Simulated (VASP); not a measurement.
Level of theory: PBEsol GGA, VASP's PBE PAW potentials (set 64) (plane waves; VASP).

Input for VASP

File POSCAR:
```
LaSi
1
    5.2926105557    -0.0000000000     0.0000000000
   -2.6463052779     4.5835352346     0.0000000000
    0.0000000000     0.0000000000     5.8596595111
La Si
2 2
Direct
  0.3333330000   0.6666670000   0.9374953512
  0.6666670000   0.3333330000   0.4374953512
  0.3333330000   0.6666670000   0.4375046488
  0.6666670000   0.3333330000   0.9375046488
```

### KPOINTS
```
k-points along high-symmetry lines
10
Line-mode
Reciprocal
  0.000000   0.000000   0.000000 ! GAMMA
  0.500000   0.000000   0.000000 ! M

  0.500000   0.000000   0.000000 ! M
  0.333333   0.333333   0.000000 ! K

  0.333333   0.333333   0.000000 ! K
  0.000000   0.000000   0.000000 ! GAMMA

  0.000000   0.000000   0.000000 ! GAMMA
  0.000000   0.000000   0.500000 ! A

  0.000000   0.000000   0.500000 ! A
  0.500000   0.000000   0.500000 ! L

  0.500000   0.000000   0.500000 ! L
  0.333333   0.333333   0.500000 ! H

  0.333333   0.333333   0.500000 ! H
  0.000000   0.000000   0.500000 ! A

  0.500000   0.000000   0.500000 ! L
  0.500000   0.000000   0.000000 ! M

  0.333333   0.333333   0.500000 ! H
  0.333333   0.333333   0.000000 ! K
```

INCAR:
```
ALGO  =  Normal
EDIFF  =  1E-7
ENCUT  =  400
GGA  =  PS
ICHARG  =  11
ISMEAR  =  0
LASPH  =  .True.
LCHARG  =  .False.
LMAXMIX  =  6
LORBIT  =  11
LREAL  =  .False.
LWAVE  =  .False.
NELM  =  100
PREC  =  Accurate
SIGMA  =  0.05
SYSTEM  =  LaSi
```

POTCAR, in this order: La Si (PBE.64 set). Program: vasp_std. Read from the step before: CHGCAR.

The run wrote:

### OUTCAR
```
 ion  position               nearest neighbor table
   1  0.333  0.667  0.937-   3 2.93   3 2.93   4 3.06   4 3.06   4 3.06
   2  0.667  0.333  0.437-   4 2.93   4 2.93   3 3.06   3 3.06   3 3.06
   3  0.333  0.667  0.438-   1 2.93   1 2.93   2 3.06   2 3.06   2 3.06
   4  0.667  0.333  0.938-   2 2.93   2 2.93   1 3.06   1 3.06   1 3.06
  LATTYP: Found a hexagonal cell.
 ALAT       =     5.2926105557
 C/A-ratio  =     1.1071397469
 Subroutine PRICEL returns:
 Original cell was already a primitive cell.
 Subroutine GETGRP returns: Found 12 space group operations
The static configuration has the point symmetry C_3v.
 The point group associated with its full space group is C_6v.
The dynamic configuration has the point symmetry C_3v.
 Subroutine INISYM returns: Found 12 space group operations
   k-points           NKPTS =     90   k-points in BZ     NKDIM =     90   number of bands    NBANDS=     19
   number of dos      NEDOS =    301   number of ions     NIONS =      4
   total plane-waves  NPLWV =  51840
   dimension x,y,z NGX =    36 NGY =   36 NGZ =   40
   dimension x,y,z NGXF=    72 NGYF=   72 NGZF=   80
   ions per type =               2   2
   PREC   = accura    normal or accurate (medium, high low for compatibility)
   ISTART =      0    job   : 0-new  1-cont  2-samecut
   ICHARG =     11    charge: 1-file 2-atom 10-const
   ISPIN  =      1    spin polarized calculation?
...
```

OSZICAR:
```
       N       E                     dE             d eps       ncg     rms          rms(c)
DAV:   1     0.308899565315E+03    0.30890E+03   -0.93431E+03  3420   0.151E+03
DAV:   2     0.286806380145E+02   -0.28022E+03   -0.27605E+03  6084   0.335E+02
DAV:   3    -0.185774576345E+02   -0.47258E+02   -0.46156E+02  5629   0.187E+02
DAV:   4    -0.219226005833E+02   -0.33451E+01   -0.32277E+01  6736   0.460E+01
DAV:   5    -0.222211868494E+02   -0.29859E+00   -0.29612E+00  5640   0.127E+01
DAV:   6    -0.222825838682E+02   -0.61397E-01   -0.61338E-01  6744   0.498E+00
DAV:   7    -0.222855615863E+02   -0.29777E-02   -0.29770E-02  5904   0.138E+00
DAV:   8    -0.222858294520E+02   -0.26787E-03   -0.26784E-03  6768   0.386E-01
DAV:   9    -0.222858462213E+02   -0.16769E-04   -0.16769E-04  5952   0.885E-02
DAV:  10    -0.222858480615E+02   -0.18402E-05   -0.18402E-05  6744   0.278E-02
DAV:  11    -0.222858481763E+02   -0.11480E-06   -0.11464E-06  4928   0.654E-03
DAV:  12    -0.222858481837E+02   -0.73221E-08   -0.74213E-08  2928   0.248E-03
   1 F= -.22285848E+02 E0= -.22283539E+02  d E =-.461936E-02
```

### OUTCAR
```
 val. band max:        4.2622228440   @ k =   0.3889   0.2222   0.0000

 cond. band min:       4.2714439011   @ k =   0.3333   0.0000   0.0000



 k-point     1 :       0.0000    0.0000    0.0000
  band No.  band energies     occupation
      1     -27.8793      2.00000
      2     -27.8276      2.00000
      3     -11.8802      2.00000
      4     -11.6395      2.00000
      5     -11.6395      2.00000
      6     -11.5020      2.00000
      7     -11.4682      2.00000
      8     -11.4681      2.00000
      9      -2.6720      2.00000
     10      -2.0633      2.00000
     11       3.4935      2.00000
     12       3.4935      2.00000
     13       3.6063      2.00000
     14       3.6063      2.00000
     15       4.5429      0.00000
     16       5.2596      0.00000
     17       5.2597      0.00000
     18       5.3681      0.00000
     19       5.8948      0.00000

 k-point     2 :       0.0556    0.0000    0.0000
  band No.  band energies     occupation
      1     -27.8789      2.00000
      2     -27.8279      2.00000
      3     -11.8776      2.00000
      4     -11.6409      2.00000
      5     -11.6409      2.00000
      6     -11.5045      2.00000
      7     -11.4713      2.00000
      8     -11.4676      2.00000
      9      -2.6564      2.00000
     10      -2.0553      2.00000
     11       3.4612      2.00000
     12       3.5149      2.00000
     13       3.6037      2.00000
     14       3.6245      2.00000
     15       4.5341      0.00000
     16       5.1401      0.00000
     17       5.2436      0.00000
     18       5.4830      0.00000
     19       5.9537      0.00000

 k-point     3 :       0.1111    0.0000    0.0000
  band No.  band energies     occupation
      1     -27.8777      2.00000
      2     -27.8288      2.00000
      3     -11.8700      2.00000
      4     -11.6450      2.00000
      5     -11.6448      2.00000
      6     -11.5120      2.00000
      7     -11.4802      2.00000
      8     -11.4661      2.00000
...
```

The density is held fixed in this step, so its total energy and stress have no physical meaning. The Fermi level and occupations come from the k-points on the path alone. The cell is a metal: the printed "val. band max" and "cond. band min" are just the nearest levels below and above that Fermi level, not the edges of a gap.

The structure was generated: LaSi was put into the wurtzite type (P6_3mc), which need not be its known phase. It was relaxed first, which changed the volume by -28 %. The relaxed cell has space group P6_3/mmc.
